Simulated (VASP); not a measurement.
Calculation: PBEsol GGA, VASP's PBE PAW potentials (set 64) (plane waves; VASP).

Input for VASP

### POSCAR
```
Li2S
1.0
  0.0000000000   2.5783518106   2.5783518106
  2.5783518106   0.0000000000   2.5783518106
  2.5783518106   2.5783518106   0.0000000000
Li S
2 1
Cart
  1.2891759053   1.2891759053   1.2891759053
  3.8675277159   3.8675277159   3.8675277159
  0.0000000000   0.0000000000   0.0000000000
```

### KPOINTS
```
Automatic
0
Gamma
 7 7 7
0 0 0
```

### INCAR
```
! general
SYSTEM  = Li2S
PREC    = Accurate
ENCUT   = 620
LREAL   = .FALSE.
LASPH   = .TRUE.

! electronic loop
EDIFF   = 1E-6
NELM    = 100
ALGO    = Normal

! smearing
ISMEAR  = 0
SIGMA   = 0.05

! functional
GGA     = PS

! ions
IBRION  = 2
NSW     = 40
ISIF    = 3
EDIFFG  = -0.02
PSTRESS = 300

! output
LWAVE   = .FALSE.
LCHARG  = .FALSE.
```

POTCAR, in this order: Li_sv S (PBE.64 set). Program: vasp_std.

Energy and stress use the plane-wave basis of the starting cell.

Problem. Predict the energy per atom (σ→0), volume per atom.

Solution. 
```yaml
energy per atom (σ→0): -3.805 eV/atom
volume_per_atom: 10.56 Å^3/atom
```

File OSZICAR:
```
...
DAV:   1    -0.114314575680E+02   -0.17160E+00   -0.37436E-01   420   0.528E+00    0.114E+00
DAV:   2    -0.114193383358E+02    0.12119E-01   -0.60243E-02   574   0.183E+00    0.554E-01
DAV:   3    -0.114160704118E+02    0.32679E-02   -0.87256E-03   416   0.618E-01    0.292E-01
DAV:   4    -0.114159174842E+02    0.15293E-03   -0.51435E-04   630   0.162E-01    0.168E-01
DAV:   5    -0.114158677389E+02    0.49745E-04   -0.14472E-04   610   0.106E-01    0.363E-02
DAV:   6    -0.114158671600E+02    0.57889E-06   -0.27706E-05   542   0.505E-02    0.123E-02
DAV:   7    -0.114158674675E+02   -0.30752E-06   -0.11766E-06   324   0.111E-02
   3 F= -.54835275E+01 E0= -.54835275E+01  d E =-.845651E-01
```

The compound is Li2S in the antifluorite structure. This run relaxes it under an external pressure of 30 GPa, where real Li2S has already left antifluorite for a denser structure, so the results are for a phase that isn't the stable one. F and E0 in the last line of OSZICAR include the PV term, so they are enthalpies per cell; the energy per atom above leaves it out. Symmetry was kept, so distortions that lower it aren't found.
